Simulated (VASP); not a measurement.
# EuAg2 (P3m1) in VASP: single point with PBEsol

Aim: the single point of EuAg2 with PBEsol.

All numbers are computed with VASP 6.6.1; they aren't measurements. Logs are shortened: lines on timing, memory, paths and dates and some standing lists are left out, and cuts for length are marked.

## Step 1: The cell of the first run

Symmetry: P3m1, No. 156, trigonal system. The conventional cell has a = 4.705 Å, b = 4.705 Å, c = 3.657 Å, α = 90.00°, β = 90.00°, γ = 120.00°. Eu (site symmetry 3m) has 12 Ag at 3.23 to 3.32 Å and 2 Eu at 3.66 Å within 4.2 Å. Within 3.7 Å of Ag (site symmetry 3m) lie 5 Ag at 2.72 to 3.66 Å and 6 Eu at 3.27 Å. Within 3.7 Å of Ag (site symmetry 3m) lie 5 Ag at 2.72 to 3.66 Å and 6 Eu at 3.23 to 3.32 Å.

## Step 2: Single point, PBEsol, collinear spin, ferromagnetic start (atom 3 (Ag) moved 0.08 Å along z)

File INCAR:

```
PREC     = Accurate       # precision mode
ENCUT    = 520            # plane-wave cutoff, eV
EDIFF    = 1E-6           # SCF threshold, eV
ISMEAR   = 0              # smearing method
SIGMA    = 0.05           # smearing width, eV
LREAL    = F              # projectors in reciprocal space
LASPH    = T              # aspherical terms in the spheres
NELM     = 150            # most SCF steps
ALGO     = Normal         # electronic algorithm
ISIF     = 2              # what is computed and relaxed
LWAVE    = F              # write WAVECAR
LCHARG   = F              # write CHGCAR
ISPIN    = 2              # spin polarisation
MAGMOM   = 7.44 0 0       # initial moments
LORBIT   = 11             # projections on sites
LMAXMIX  = 6              # l up to which the mixer works
GGA      = PS             # functional
NBANDS   = 30             # bands
```

File KPOINTS:

```
regular mesh
0
Gamma
  8 8 8
```

File POSCAR:

```
EuAg2
1.0
    4.7047128049      0.0000000000      0.0000000000
   -2.3523564024      4.0744008066      0.0000000000
    0.0000000000      0.0000000000      3.6574033883
Eu Ag
1 2
Direct
    0.0000000000      0.0000000000      0.0000000000
    0.3333333333      0.6666666667      0.5000000000
    0.6666666667      0.3333333333      0.5218734418
```

Potentials or basis: VASP PAW PBE potentials, release 64 (Eu, Ag).

Started as:

```sh
$ cat potpaw_PBE.64/Eu/POTCAR potpaw_PBE.64/Ag/POTCAR > POTCAR
$ mpirun -np 1 vasp_std > vasp.out
```

OUTCAR:

```text
PREC = Accurate
   ENCUT = 520
   EDIFF = 1E-6
   ISMEAR = 0
   LREAL = F
   LASPH = T
   NELM = 150
   ISIF = 2
   ISPIN = 2
   LORBIT = 11
   GGA = PS

 ion  position               nearest neighbor table
   1  0.000  0.000  0.000-   3 3.23   3 3.23   3 3.23   2 3.27   2 3.27   2 3.27   2 3.27   2 3.27
                             2 3.27   3 3.32   3 3.32   3 3.32
   2  0.333  0.667  0.500-   3 2.72   3 2.72   3 2.72   1 3.27   1 3.27   1 3.27   1 3.27   1 3.27
                             1 3.27
   3  0.667  0.333  0.522-   2 2.72   2 2.72   2 2.72   1 3.23   1 3.23   1 3.23   1 3.32   1 3.32
                             1 3.32

  LATTYP: Found a hexagonal cell.
 ALAT       =     4.7047128049
 C/A-ratio  =     0.7773914243

  Lattice vectors:

 A1 = (   4.7047128049,   0.0000000000,   0.0000000000)
 A2 = (  -2.3523564024,   4.0744008066,   0.0000000000)
 A3 = (   0.0000000000,   0.0000000000,   3.6574033883)

Analysis of symmetry for initial positions (statically):
=====================================================================
 Subroutine PRICEL returns:
 Original cell was already a primitive cell.

 Routine SETGRP: Setting up the symmetry group for a
 hexagonal supercell.

 Subroutine GETGRP returns: Found  6 space group operations
 (whereof  6 operations were pure point group operations)
 out of a pool of 24 trial point group operations.

The static configuration has the point symmetry C_3v.

Analysis of symmetry for dynamics (positions and initial velocities):
=====================================================================
 Subroutine PRICEL returns:
 Original cell was already a primitive cell.

 Routine SETGRP: Setting up the symmetry group for a
 hexagonal supercell.

 Subroutine GETGRP returns: Found  6 space group operations
 (whereof  6 operations were pure point group operations)
 out of a pool of 24 trial point group operations.

The dynamic configuration has the point symmetry C_3v.

Analysis of structural, dynamic, and magnetic symmetry:
=====================================================================
 Subroutine PRICEL returns:
 Original cell was already a primitive cell.

 Routine SETGRP: Setting up the symmetry group for a
 hexagonal supercell.

 Subroutine GETGRP returns: Found  6 space group operations
 (whereof  6 operations were pure point group operations)
 out of a pool of 24 trial point group operations.

The overall configuration has the point symmetry C_3v.

 Subroutine INISYM returns: Found  6 space group operations
 (whereof  6 operations are pure point group operations),
 and found     1 'primitive' translations

----------------------------------------------------------------------------------------

                                     Primitive cell

  volume of cell :      70.1083

  direct lattice vectors                    reciprocal lattice vectors
     4.704712805  0.000000000  0.000000000     0.212552826  0.122717431  0.000000000
    -2.352356402  4.074400807  0.000000000     0.000000000  0.245434862  0.000000000
     0.000000000  0.000000000  3.657403388     0.000000000  0.000000000  0.273418022

  length of vectors
     4.704712805  4.704712805  3.657403388     0.245434862  0.245434862  0.273418022

  position of ions in fractional coordinates (direct lattice)
     0.000000000  0.000000000  0.000000000
     0.333333333  0.666666667  0.500000000
     0.666666667  0.333333333  0.521873442

  ion indices of the primitive-cell ions
   primitive index   ion index
                 1           1
                 2           2
                 3           3

----------------------------------------------------------------------------------------

 KPOINTS: regular mesh

Automatic generation of k-mesh.
 Grid dimensions read from file:
 generate k-points for:    8    8    8

 Generating k-lattice:

  Cartesian coordinates                     Fractional coordinates (reciprocal lattice)
     0.026569103  0.015339679  0.000000000     0.125000000  0.000000000  0.000000000
     0.000000000  0.030679358  0.000000000     0.000000000  0.125000000  0.000000000
     0.000000000  0.000000000  0.034177253     0.000000000  0.000000000  0.125000000

  Length of vectors
     0.030679358  0.030679358  0.034177253

  Shift w.r.t. Gamma in fractional coordinates (k-lattice)
     0.000000000  0.000000000  0.000000000

 Subroutine IBZKPT returns following result:
 ===========================================

 Found     65 irreducible k-points:

 Following reciprocal coordinates:
            Coordinates               Weight
  0.000000  0.000000  0.000000      1.000000
  0.125000  0.000000  0.000000      6.000000
  0.250000  0.000000  0.000000      6.000000
  0.375000  0.000000  0.000000      6.000000
  0.500000  0.000000  0.000000      3.000000
  0.125000  0.125000  0.000000      6.000000
[... 16 lines left out ...]
 -0.125000  0.500000  0.125000     12.000000
  0.250000  0.250000  0.125000     12.000000
 [... further k-points ...]
   k-points           NKPTS =     65   k-points in BZ     NKDIM =     65   number of bands    NBANDS=     30
   number of dos      NEDOS =    301   number of ions     NIONS =      3
   total plane-waves  NPLWV =  36288
   dimension x,y,z NGX =    36 NGY =   36 NGZ =   28
   dimension x,y,z NGXF=    72 NGYF=   72 NGZF=   56
   ions per type =               1   2
   NGX,Y,Z   is equivalent  to a cutoff of  12.72, 12.72, 12.73 a.u.
   NGXF,Y,Z  is equivalent  to a cutoff of  25.44, 25.44, 25.45 a.u.
 SYSTEM =  unknown system
   PREC   = accura    normal or accurate (medium, high low for compatibility)
   ISTART =      0    job   : 0-new  1-cont  2-samecut
   ICHARG =      2    charge: 1-file 2-atom 10-const
   ISPIN  =      2    spin polarized calculation?
   LNONCOLLINEAR =      F non collinear calculations
   LSORBIT =      F    spin-orbit coupling
   LASPH  =      T    aspherical Exc in radial PAW
   ENCUT  =  520.0 eV  38.22 Ry    6.18 a.u.   8.75  8.75  6.80*2*pi/ulx,y,z
   NELM   =    150;   NELMIN=  2; NELMDL= -5     # of ELM steps
   EDIFF  = 0.1E-05   stopping-criterion for ELM
   LREAL  =      F    real-space projection
   EDIFFG = 0.1E-04   stopping-criterion for IOM
   NSW    =      0    number of steps for IOM
   IBRION =     -1    ionic relax: 0-MD 1-quasi-New 2-CG
   NFREE  =      0    steps in history (QN), initial steepest desc. (CG)
   ISIF   =      2    stress and relaxation
   ISYM   =      2    0-nonsym 1-usesym 2-fastsym
   POTIM  = 0.5000    time-step for ionic-motion
   TEBEG  =    0.0;   TEEND  =   0.0 temperature during run
   PSTRESS=    0.0 pullay stress
   NELECT =      39.0000    total number of electrons
   NUPDOWN=      -1.0000    fix difference up-down
   EMIN   =  10.00;   EMAX   =-10.00  energy-range for DOS
   EFERMI =   0.00;   METHOD = LEGACY
   ISMEAR =     0;   SIGMA  =   0.05  broadening in eV -4-tet -1-fermi 0-gaus
   EFERMI_NEDOS =   21; number of points for ismear=-14 and -15
   IALGO  =     38    algorithm
   IMIX   =      4    mixing-type and parameters
     AMIX     =   0.40;   BMIX     =  1.00
     AMIX_MAG =   1.60;   BMIX_MAG =  1.00
  volume/ion in A,a.u.               =      23.37       157.70
  Fermi-wavevector in a.u.,A,eV,Ry     =   1.346397  2.544321 24.664434  1.812785
  Thomas-Fermi vector in A             =   2.474232
   LORBIT       =     11    0 simple, 1 ext, 2 COOP (PROOUT), +10 PAW based schemes
   GGA     = PS    functional components
   LHFCALC =     F    Hartree Fock is set to
   AEXX    =    0.0000 exact exchange contribution
   IVDW    =     0    specifies the selected vdW correction
   LEPSILON=     F    determine dielectric tensor
   LRPA    =     F    only Hartree local field effects (RPA)
 spin polarized calculation
 Gauss-broadening in eV      SIGMA  =   0.05
  energy-cutoff  :      520.00
  volume of cell :       70.11
 maximum number of plane-waves:      1922
 NGX is ok and might be reduce to    36
   NGX = 17   NGY = 17   NGZ = 13

 number of electron      39.0000003 magnetization       6.9630566

 Free energy of the ion-electron system (eV)
  ---------------------------------------------------
  ext. energy  EPLUGINS =         0.00000000
  ---------------------------------------------------
  free energy    TOTEN  =       -19.11800651 eV

  energy without entropy =      -19.11676896  energy(sigma->0) =      -19.11738774

 E-fermi :   5.3148     XC(G=0): -10.9750

 val. band max:        5.2917338360   @ k =   0.1250   0.1250   0.1250
 cond. band min:       5.3334376927   @ k =   0.2500   0.0000   0.2500
 fundamental gap:      0.0417038567
 Fermi energy:         5.3148174420

 spin component 1

 k-point     1 :       0.0000    0.0000    0.0000
  band No.  band energies     occupation
      1     -36.0226      1.00000
      2     -14.7590      1.00000
      3     -14.7590      1.00000
      4     -14.6225      1.00000
      5      -1.2113      1.00000
      6      -0.1334      1.00000
[... 22 lines left out ...]
     29      11.0348      0.00000
     30      11.9606      0.00000
[... 728 lines left out ...]
  band No.  band energies     occupation
      1     -36.0171      1.00000
      2     -14.8015      1.00000
      3     -14.7759      1.00000
      4     -14.6909      1.00000
      5      -0.5776      1.00000
      6      -0.0737      1.00000
[... 22 lines left out ...]
     29      10.3530      0.00000
     30      13.6522      0.00000

 [... further k-points ...]

 spin component 2

 k-point     1 :       0.0000    0.0000    0.0000
  band No.  band energies     occupation
      1     -32.9874      1.00000
      2     -12.5525      1.00000
      3     -12.5525      1.00000
      4     -12.3709      1.00000
      5      -0.9997      1.00000
      6      -0.0744      1.00000
[... 22 lines left out ...]
     29      11.7054      0.00000
     30      12.5655      0.00000
[... 728 lines left out ...]
  band No.  band energies     occupation
      1     -32.9800      1.00000
      2     -12.6156      1.00000
      3     -12.5775      1.00000
      4     -12.4568      1.00000
      5      -0.5370      1.00000
      6      -0.0590      1.00000
[... 22 lines left out ...]
     29      11.2898      0.00000
     30      14.3226      0.00000

 [... further k-points ...]
[... 5 lines left out ...]
  --------------------------------------------------------------------------------------
  -------------------------------------------------------------------------------------
  Total       -0.0935287     -0.0935287     -0.0971122     -0.0000000      0.0000000      0.0000000
  in kB       -2.1373996     -2.1373996     -2.2192920     -0.0000000      0.0000000      0.0000000
  external PRESSURE =      -2.1646971 kB  Pullay stress =       0.0000000 kB

 VOLUME and BASIS-vectors are now :
 -----------------------------------------------------------------------------
  energy-cutoff  :      520.00
  volume of cell :       70.11
      direct lattice vectors                 reciprocal lattice vectors
     4.704712805  0.000000000  0.000000000     0.212552826  0.122717431  0.000000000
    -2.352356402  4.074400807  0.000000000     0.000000000  0.245434862  0.000000000
     0.000000000  0.000000000  3.657403388     0.000000000  0.000000000  0.273418022

 POSITION                                       TOTAL-FORCE (eV/Angst)
 -----------------------------------------------------------------------------------
      0.00000      0.00000      0.00000        -0.000000      0.000000      0.119854
     -0.00000      2.71627      1.82870         0.000000     -0.000000      0.009482
      2.35236      1.35813      1.90870         0.000000     -0.000000     -0.129335
 -----------------------------------------------------------------------------------
    total drift:                               -0.000000     -0.000000     -0.000267

  FREE ENERGIE OF THE ION-ELECTRON SYSTEM (eV)
  ---------------------------------------------------
  free  energy   TOTEN  =       -19.1180065123 eV

  energy  without entropy=      -19.1167689583  energy(sigma->0) =      -19.11738774

 total charge

# of ion       s       p       d       f       tot
--------------------------------------------------
    1        2.052   5.708   0.322   6.599  14.681
    2        0.553   0.258   9.108   0.000   9.919
    3        0.554   0.259   9.108   0.000   9.920
--------------------------------------------------
tot          3.159   6.225  18.537   6.599  34.520

 magnetization (x)

# of ion       s       p       d       f       tot
--------------------------------------------------
    1       -0.005  -0.094   0.074   6.577   6.552
    2       -0.010   0.020  -0.010   0.000   0.000
    3       -0.010   0.020  -0.010   0.000   0.000
--------------------------------------------------
tot         -0.025  -0.054   0.055   6.577   6.553
```

Wall time 4.7 min (1 thread of AMD EPYC 7R13 (Zen 3), shared host); peak memory 0.35 GiB.

What came out:

| Property | Result |
| --- | --- |
| Free energy | -19.1180 eV |
| Pressure | -0.2 GPa |
| Largest force | 0.129 eV/Å |
| Band gap on the k mesh | zero (filled and empty bands overlap) |
| Net moment | 6.96 μB per cell |
| Site moments | Eu +6.55; Ag +0.00 μB |
| Valence electrons inside the program's atomic spheres | Eu 14.68; Ag 9.92 |

Forces on the atoms (eV/Å):
```
Eu   0.000  0.000  0.120
Ag   0.000  0.000  0.009
Ag   0.000  0.000 -0.129
```

Caveat: the cell differs from its parent crystal (atom 3 (Ag) moved 0.08 Å along z); the PAW data sets were made with another functional, which shifts forces and pressure a little; spin-orbit coupling is left out, which moves the levels of the heavy elements; semilocal functionals describe open f shells poorly, which spoils levels, moments and volumes. The state reached can hang on the start; a lower one may exist.
